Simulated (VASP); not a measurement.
# Calculated records

```
! title: CrGe2N4 monolayer in VASP
! method: PBE with D3(BJ), spin-polarised from a ferromagnetic start (one magnetic atom a cell); plane waves and PAW (N, Ge, Cr) (and 1 further level or step)
! program: VASP 6.6.1
! settings of one run: PAW datasets (N, Ge, Cr), PAW release PBE 64, 12×12×1 k-mesh, ENCUT 520 eV, ISMEAR -1, SIGMA 0.05 eV
! notes: Values taken over the cell’s volume include its vacuum. Semilocal band edges put the ionisation potential too low and the gap too small.
! ionisation potential of the slab: 5.96 eV
! polarisability per area of the slab or monolayer: 0.666 Å
CELL_PARAMETERS angstrom
2.95788 0.00000 0.00000
-1.47894 2.56160 0.00000
0.00000 0.00000 24.85553
ATOMIC_POSITIONS crystal
N 0.00000 0.00000 0.35062
N 0.33333 0.66667 0.45499
N 0.33333 0.66667 0.54501
N 0.00000 0.00000 0.64938
Ge 0.33333 0.66667 0.37868
Ge 0.33333 0.66667 0.62132
Cr 0.00000 0.00000 0.50000
```

Measured cost of this study's runs, whether or not they are used above (VASP, PBE+D3(BJ), spin-polarised, CrGe2N4, 7 atoms, k-mesh 12×12×1, cutoff 520 eV), all on 2 MPI ranks of Intel Xeon 6975P-C (Granite Rapids), shared host:

| run | runs | wall time |
| --- | --- | --- |
| cell relaxation | 1 | 5.7 min |
| SCF, bands and DOS | 1 | 1.9 min |
| SCF | 2 | 53 s each |

[Lines on the potential files, build, host, timing and source positions are cut from VASP's logs without a mark.]

[Logs are printed without paths, hosts, clocks, repeated set-up lines and the standing remarks that a program may print on its own settings, such as how far it seeks lower states.]

[Hosts, paths, dates, database ids (printed as entryN), source tags and the programs' standing remarks are cut or masked in the printed files.]

[In band tables of VASP the shares of atoms and orbitals are scaled to a sum of 1 inside the atoms' spheres.]

[Runs that stopped without an error message from VASP are left out.]
